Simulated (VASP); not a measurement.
Computed with PBEsol GGA, VASP's PBE PAW potentials (set 64) (plane waves; VASP).

Input for VASP

POSCAR:
```
SnTe(110) slab
1
    4.4445095747     0.0000000000     0.0000000000
    0.0000000000     6.2854855177     0.0000000000
   -0.0000000000    -0.0000000000    28.2516114402
Sn Te
6 6
Direct
  0.0000000000   0.0000000000   0.3033520000
  0.5000000000   0.5000000000   0.3820110000
  0.0000000000   0.0000000000   0.4606700000
  0.5000000000   0.5000000000   0.5393300000
  0.0000000000   0.0000000000   0.6179890000
  0.5000000000   0.5000000000   0.6966480000
  0.5000000000   0.0000000000   0.3820110000
  0.0000000000   0.5000000000   0.3033520000
  0.5000000000   0.0000000000   0.5393300000
  0.0000000000   0.5000000000   0.4606700000
  0.5000000000   0.0000000000   0.6966480000
  0.0000000000   0.5000000000   0.6179890000
```

**KPOINTS**
```
Automatic mesh
0
Gamma
5 3 1
0 0 0
```

INCAR:
```
SYSTEM = SnTe(110) slab
PREC = Normal
ENCUT = 400
EDIFF = 1E-5
NELM = 100
ALGO = Normal
LREAL = .FALSE.
LASPH = .TRUE.
ISMEAR = 0
SIGMA = 0.05
GGA = PS
LMAXMIX = 4
LWAVE = .TRUE.
LCHARG = .FALSE.
NELMIN = 4
LDIPOL = .TRUE.
IDIPOL = 3
DIPOL = 0.5 0.5 0.5
IBRION = 2
ISIF = 2
NSW = 50
EDIFFG = -0.03
```

POTCAR, in this order: Sn_d Te (PBE.64 set). Program: vasp_std.

The run wrote:

### OUTCAR
```
 ion  position               nearest neighbor table
   1  0.000  0.000  0.303-   7 3.14   7 3.14   8 3.14   8 3.14
   2  0.500  0.500  0.382-   8 3.14  10 3.14   8 3.14  10 3.14   7 3.14   7 3.14
   3  0.000  0.000  0.461-   7 3.14   7 3.14  10 3.14  10 3.14   9 3.14   9 3.14
   4  0.500  0.500  0.539-  12 3.14  12 3.14   9 3.14   9 3.14  10 3.14  10 3.14
   5  0.000  0.000  0.618-   9 3.14  11 3.14   9 3.14  11 3.14  12 3.14  12 3.14
   6  0.500  0.500  0.697-  12 3.14  12 3.14  11 3.14  11 3.14
   7  0.500  0.000  0.382-   1 3.14   3 3.14   1 3.14   3 3.14   2 3.14   2 3.14
   8  0.000  0.500  0.303-   2 3.14   2 3.14   1 3.14   1 3.14
   9  0.500  0.000  0.539-   5 3.14   5 3.14   4 3.14   4 3.14   3 3.14   3 3.14
  10  0.000  0.500  0.461-   2 3.14   2 3.14   3 3.14   3 3.14   4 3.14   4 3.14
  11  0.500  0.000  0.697-   5 3.14   5 3.14   6 3.14   6 3.14
  12  0.000  0.500  0.618-   4 3.14   6 3.14   4 3.14   6 3.14   5 3.14   5 3.14
  LATTYP: Found a simple orthorhombic cell.
 ALAT       =     4.4445095747
 B/A-ratio  =     1.4142135172
 C/A-ratio  =     6.3565194237
 Subroutine PRICEL returns:
 Original cell was already a primitive cell.
 Subroutine GETGRP returns: Found  8 space group operations
The static configuration has the point symmetry C_2v.
 The point group associated with its full space group is D_2h.
The dynamic configuration has the point symmetry C_2v.
 Subroutine INISYM returns: Found  8 space group operations
 Subroutine IBZKPT returns following result:
 Found      6 irreducible k-points:

 Following reciprocal coordinates:
            Coordinates               Weight
  0.000000  0.000000  0.000000      1.000000
  0.200000  0.000000  0.000000      2.000000
  0.400000  0.000000  0.000000      2.000000
  0.000000  0.333333  0.000000      2.000000
  0.200000  0.333333  0.000000      4.000000
  0.400000  0.333333  0.000000      4.000000
   k-points           NKPTS =      6   k-points in BZ     NKDIM =      6   number of bands    NBANDS=     72
   number of dos      NEDOS =    301   number of ions     NIONS =     12
   total plane-waves  NPLWV = 107520
   dimension x,y,z NGX =    24 NGY =   32 NGZ =  140
   dimension x,y,z NGXF=    48 NGYF=   64 NGZF=  280
...
```

OSZICAR:
```
...
   3 F= -.48910335E+02 E0= -.48910335E+02  d E =-.381317E+00
       N       E                     dE             d eps       ncg     rms          rms(c)
DAV:   1    -0.488986488277E+02    0.11680E-01   -0.46796E+00   960   0.685E+00    0.516E-01
DAV:   2    -0.489126649644E+02   -0.14016E-01   -0.14618E-01  1144   0.162E+00    0.125E-01
DAV:   3    -0.489127645344E+02   -0.99570E-04   -0.26660E-03  1136   0.235E-01    0.107E-01
DAV:   4    -0.489127610905E+02    0.34439E-05   -0.15044E-04  1168   0.524E-02    0.775E-02
DAV:   5    -0.489127635425E+02   -0.24521E-05   -0.60007E-05   880   0.356E-02
   4 F= -.48912764E+02 E0= -.48912764E+02  d E =-.383746E+00
       N       E                     dE             d eps       ncg     rms          rms(c)
DAV:   1    -0.489122580610E+02    0.50303E-03   -0.23212E-01   976   0.152E+00    0.106E-01
DAV:   2    -0.489129106602E+02   -0.65260E-03   -0.67856E-03  1144   0.345E-01    0.249E-02
DAV:   3    -0.489129182285E+02   -0.75684E-05   -0.11759E-04  1168   0.457E-02    0.239E-02
DAV:   4    -0.489129182261E+02    0.24284E-08   -0.34739E-06   552   0.922E-03
   5 F= -.48912918E+02 E0= -.48912918E+02  d E =-.383901E+00
       N       E                     dE             d eps       ncg     rms          rms(c)
DAV:   1    -0.489136298888E+02   -0.71166E-03   -0.51468E+00   928   0.622E+00    0.484E-01
DAV:   2    -0.489287662907E+02   -0.15136E-01   -0.15695E-01  1200   0.149E+00    0.148E-01
DAV:   3    -0.489288623850E+02   -0.96094E-04   -0.25732E-03  1048   0.224E-01    0.124E-01
DAV:   4    -0.489288617409E+02    0.64405E-06   -0.16132E-04  1120   0.506E-02    0.100E-01
DAV:   5    -0.489288569788E+02    0.47621E-05   -0.16126E-05   576   0.207E-02
   6 F= -.48928857E+02 E0= -.48928857E+02  d E =-.159388E-01
       N       E                     dE             d eps       ncg     rms          rms(c)
DAV:   1    -0.488174451419E+02    0.11142E+00   -0.38831E+01   928   0.178E+01    0.146E+00
DAV:   2    -0.489526635530E+02   -0.13522E+00   -0.13900E+00  1208   0.418E+00    0.453E-01
DAV:   3    -0.489534043503E+02   -0.74080E-03   -0.19795E-02  1064   0.669E-01    0.368E-01
DAV:   4    -0.489534067816E+02   -0.24313E-05   -0.14370E-03  1264   0.167E-01    0.292E-01
DAV:   5    -0.489533725852E+02    0.34196E-04   -0.15611E-04  1008   0.723E-02    0.135E-01
DAV:   6    -0.489533598207E+02    0.12764E-04   -0.18559E-04   968   0.753E-02    0.488E-02
DAV:   7    -0.489533613376E+02   -0.15169E-05   -0.29218E-05   792   0.225E-02
   7 F= -.48953361E+02 E0= -.48953361E+02  d E =-.404431E-01
       N       E                     dE             d eps       ncg     rms          rms(c)
DAV:   1    -0.489433694591E+02    0.99904E-02   -0.38963E+00   936   0.543E+00    0.421E-01
DAV:   2    -0.489547656978E+02   -0.11396E-01   -0.11818E-01  1200   0.130E+00    0.133E-01
DAV:   3    -0.489548420610E+02   -0.76363E-04   -0.19423E-03  1056   0.210E-01    0.111E-01
DAV:   4    -0.489548440364E+02   -0.19754E-05   -0.13551E-04  1184   0.505E-02    0.887E-02
DAV:   5    -0.489548419663E+02    0.20701E-05   -0.16101E-05   584   0.220E-02
   8 F= -.48954842E+02 E0= -.48954842E+02  d E =-.419237E-01
       N       E                     dE             d eps       ncg     rms          rms(c)
DAV:   1    -0.489563804304E+02   -0.15364E-02   -0.38539E+00   920   0.619E+00    0.399E-01
DAV:   2    -0.489682729039E+02   -0.11892E-01   -0.12348E-01  1184   0.145E+00    0.140E-01
DAV:   3    -0.489683572183E+02   -0.84314E-04   -0.20517E-03  1032   0.207E-01    0.120E-01
DAV:   4    -0.489683576595E+02   -0.44121E-06   -0.14671E-04  1128   0.493E-02    0.946E-02
DAV:   5    -0.489683522368E+02    0.54226E-05   -0.11200E-05   576   0.179E-02
   9 F= -.48968352E+02 E0= -.48968352E+02  d E =-.135103E-01
       N       E                     dE             d eps       ncg     rms          rms(c)
DAV:   1    -0.488733791716E+02    0.94978E-01   -0.34900E+01   920   0.191E+01    0.130E+00
DAV:   2    -0.489957920981E+02   -0.12241E+00   -0.12672E+00  1200   0.451E+00    0.473E-01
DAV:   3    -0.489964396302E+02   -0.64753E-03   -0.18446E-02  1040   0.636E-01    0.390E-01
DAV:   4    -0.489964175523E+02    0.22078E-04   -0.13656E-03  1256   0.150E-01    0.310E-01
DAV:   5    -0.489963612840E+02    0.56268E-04   -0.12341E-04   968   0.607E-02    0.195E-01
DAV:   6    -0.489963281907E+02    0.33093E-04   -0.29314E-04   968   0.941E-02    0.373E-02
DAV:   7    -0.489963358487E+02   -0.76580E-05   -0.48864E-05   824   0.264E-02
  10 F= -.48996336E+02 E0= -.48996336E+02  d E =-.414939E-01
       N       E                     dE             d eps       ncg     rms          rms(c)
DAV:   1    -0.485796329341E+02    0.41670E+00   -0.14582E+02   960   0.418E+01    0.206E+00
DAV:   2    -0.489875655458E+02   -0.40793E+00   -0.42640E+00  1152   0.890E+00    0.780E-01
DAV:   3    -0.489933563070E+02   -0.57908E-02   -0.98161E-02  1064   0.138E+00    0.679E-01
DAV:   4    -0.489934567633E+02   -0.10046E-03   -0.52996E-03  1168   0.296E-01    0.537E-01
DAV:   5    -0.489933392153E+02    0.11755E-03   -0.54158E-04  1120   0.113E-01    0.349E-01
DAV:   6    -0.489932318422E+02    0.10737E-03   -0.10390E-03   976   0.148E-01    0.790E-02
DAV:   7    -0.489932598537E+02   -0.28012E-04   -0.23377E-04   912   0.543E-02    0.565E-02
DAV:   8    -0.489932654308E+02   -0.55771E-05   -0.22052E-05   680   0.252E-02
  11 F= -.48993265E+02 E0= -.48993265E+02  d E =-.384235E-01
       N       E                     dE             d eps       ncg     rms          rms(c)
DAV:   1    -0.488537632497E+02    0.13950E+00   -0.44008E+01   904   0.215E+01    0.145E+00
DAV:   2    -0.490042424836E+02   -0.15048E+00   -0.15699E+00  1192   0.496E+00    0.477E-01
DAV:   3    -0.490050233385E+02   -0.78085E-03   -0.24405E-02  1080   0.876E-01    0.416E-01
DAV:   4    -0.490051266900E+02   -0.10335E-03   -0.24102E-03  1056   0.224E-01    0.341E-01
DAV:   5    -0.490050981789E+02    0.28511E-04   -0.17478E-04  1176   0.672E-02    0.229E-01
DAV:   6    -0.490050725875E+02    0.25591E-04   -0.40480E-04   976   0.104E-01    0.451E-02
DAV:   7    -0.490050815586E+02   -0.89711E-05   -0.76586E-05   824   0.305E-02
  12 F= -.49005082E+02 E0= -.49005082E+02  d E =-.502396E-01
       N       E                     dE             d eps       ncg     rms          rms(c)
DAV:   1    -0.490041219183E+02    0.95067E-03   -0.33887E-01   912   0.183E+00    0.118E-01
DAV:   2    -0.490051194837E+02   -0.99757E-03   -0.10325E-02  1200   0.418E-01    0.354E-02
DAV:   3    -0.490051285812E+02   -0.90975E-05   -0.17218E-04  1104   0.580E-02    0.341E-02
DAV:   4    -0.490051285168E+02    0.64412E-07   -0.75620E-06   560   0.129E-02
  13 F= -.49005129E+02 E0= -.49005129E+02  d E =-.502866E-01
       N       E                     dE             d eps       ncg     rms          rms(c)
DAV:   1    -0.490049130729E+02    0.21551E-03   -0.74038E-02   912   0.855E-01    0.649E-02
DAV:   2    -0.490051287235E+02   -0.21565E-03   -0.22468E-03  1200   0.193E-01    0.102E-02
DAV:   3    -0.490051308272E+02   -0.21037E-05   -0.36160E-05   752   0.266E-02    0.918E-03
DAV:   4    -0.490051311887E+02   -0.36151E-06   -0.38962E-06   496   0.105E-02
  14 F= -.49005131E+02 E0= -.49005131E+02  d E =-.502892E-01
       N       E                     dE             d eps       ncg     rms          rms(c)
DAV:   1    -0.490039515749E+02    0.11793E-02   -0.78363E-01   936   0.274E+00    0.209E-01
DAV:   2    -0.490063248865E+02   -0.23733E-02   -0.24872E-02  1152   0.631E-01    0.498E-02
DAV:   3    -0.490063722973E+02   -0.47411E-04   -0.60190E-04  1240   0.971E-02    0.488E-02
DAV:   4    -0.490063721387E+02    0.15866E-06   -0.15454E-05   656   0.202E-02
  15 F= -.49006372E+02 E0= -.49006372E+02  d E =-.124095E-02
```

### OUTCAR
```
------------------------ aborting loop because EDIFF is reached ----------------------------------------
  FORCE on cell =-STRESS in cart. coord.  units (eV):
  Direction    XX          YY          ZZ          XY          YZ          ZX
  --------------------------------------------------------------------------------------
  Total       -1.3857735     -2.0503638      0.2963011      0.0000000      0.0000000      0.0000000
  in kB       -2.8131762     -4.1623214      0.6015032      0.0000000      0.0000000      0.0000000
  external PRESSURE =      -2.1246648 kB  Pullay stress =       0.0000000 kB
  volume of cell :      789.23
      direct lattice vectors                 reciprocal lattice vectors
     4.444509575  0.000000000  0.000000000     0.224996703  0.000000000  0.000000000
     0.000000000  6.285485518  0.000000000     0.000000000  0.159096699  0.000000000
     0.000000000  0.000000000 28.251611440     0.000000000  0.000000000  0.035396211
 POSITION                                       TOTAL-FORCE (eV/Angst)
 -----------------------------------------------------------------------------------
      0.00000      0.00000      8.74920         0.000000      0.000000     -0.007595
      2.22225      3.14274     10.47021         0.000000      0.000000     -0.017885
      0.00000      0.00000     13.25147         0.000000      0.000000     -0.015018
      2.22225      3.14274     15.00014         0.000000      0.000000      0.015018
      0.00000      0.00000     17.78140         0.000000      0.000000      0.017885
      2.22225      3.14274     19.50241         0.000000      0.000000      0.007595
      2.22225      0.00000     10.76190         0.000000      0.000000     -0.004841
      0.00000      3.14274      8.46692         0.000000      0.000000     -0.017941
      2.22225      0.00000     15.29869         0.000000      0.000000     -0.014724
      0.00000      3.14274     12.95292         0.000000      0.000000      0.014724
      2.22225      0.00000     19.78469         0.000000      0.000000      0.017941
      0.00000      3.14274     17.48971         0.000000      0.000000      0.004841
 -----------------------------------------------------------------------------------
    total drift:                                0.000000      0.000000     -0.000000
  FREE ENERGIE OF THE ION-ELECTRON SYSTEM (eV)
  ---------------------------------------------------
  free  energy   TOTEN  =       -49.0063721387 eV

  energy  without entropy=      -49.0063721387  energy(sigma->0) =      -49.00637214

 reached required accuracy - stopping structural energy minimisation
```
(Selected blocks of OUTCAR.)

**CONTCAR**
```
SnTe(110) slab
   1.00000000000000
     4.4445095746999996    0.0000000000000000    0.0000000000000000
     0.0000000000000000    6.2854855176999997    0.0000000000000000
     0.0000000000000000    0.0000000000000000   28.2516114402000014
  Sn              Te
     6     6
Direct
     0.0000000000000000    0.0000000000000000    0.3096886141264431
     0.5000000000000000    0.5000000000000000    0.3706058696601692
     0.0000000000000000    0.0000000000000000    0.4690518484785768
     0.5000000000000000    0.5000000000000000    0.5309481515214232
     0.0000000000000000    0.0000000000000000    0.6293941303398308
     0.5000000000000000    0.5000000000000000    0.6903113858735569
     0.5000000000000000    0.0000000000000000    0.3809304225834916
     0.0000000000000000    0.5000000000000000    0.2996968421491708
     0.5000000000000000    0.0000000000000000    0.5415156319418997
     0.0000000000000000    0.5000000000000000    0.4584843680581003
     0.5000000000000000    0.0000000000000000    0.7003031578508291
     0.0000000000000000    0.5000000000000000    0.6190695774165083
```

### OUTCAR
```
 val. band max:        0.6462858230   @ k =   0.2000   0.3333   0.0000

 cond. band min:       1.0974094731   @ k =   0.0000   0.3333   0.0000


 Fermi energy:         0.8712964819

 k-point     1 :       0.0000    0.0000    0.0000
  band No.  band energies     occupation
      1     -20.8321      2.00000
      2     -20.8321      2.00000
      3     -20.8253      2.00000
      4     -20.8252      2.00000
      5     -20.7873      2.00000
      6     -20.7873      2.00000
      7     -20.7841      2.00000
      8     -20.7841      2.00000
      9     -20.7741      2.00000
     10     -20.7741      2.00000
     11     -20.7627      2.00000
     12     -20.7566      2.00000
     13     -20.7539      2.00000
     14     -20.7491      2.00000
     15     -20.7447      2.00000
     16     -20.7436      2.00000
     17     -20.7423      2.00000
     18     -20.7394      2.00000
     19     -20.7334      2.00000
     20     -20.7307      2.00000
     21     -20.5397      2.00000
     22     -20.5397      2.00000
     23     -20.5151      2.00000
     24     -20.5151      2.00000
     25     -20.5115      2.00000
     26     -20.5115      2.00000
     27     -20.5094      2.00000
     28     -20.5094      2.00000
     29     -20.4966      2.00000
     30     -20.4966      2.00000
     31     -11.6584      2.00000
     32     -11.3482      2.00000
     33     -10.9249      2.00000
     34     -10.2254      2.00000
     35     -10.0287      2.00000
     36      -9.9986      2.00000
     37      -6.5017      2.00000
     38      -6.1692      2.00000
     39      -5.8174      2.00000
     40      -5.5966      2.00000
     41      -4.9181      2.00000
     42      -4.3753      2.00000
     43      -4.1320      2.00000
     44      -3.9867      2.00000
     45      -3.4933      2.00000
     46      -2.5185      2.00000
     47      -2.2914      2.00000
     48      -2.1760      2.00000
     49      -2.0919      2.00000
     50      -1.6247      2.00000
     51      -1.5101      2.00000
...
```

Unless said otherwise, spin-orbit coupling is left out, though it shifts the bands of the heavy elements here.

The cell is a thin slab with vacuum, built from SnTe (rock salt, which distorts at low temperature): (110) face.
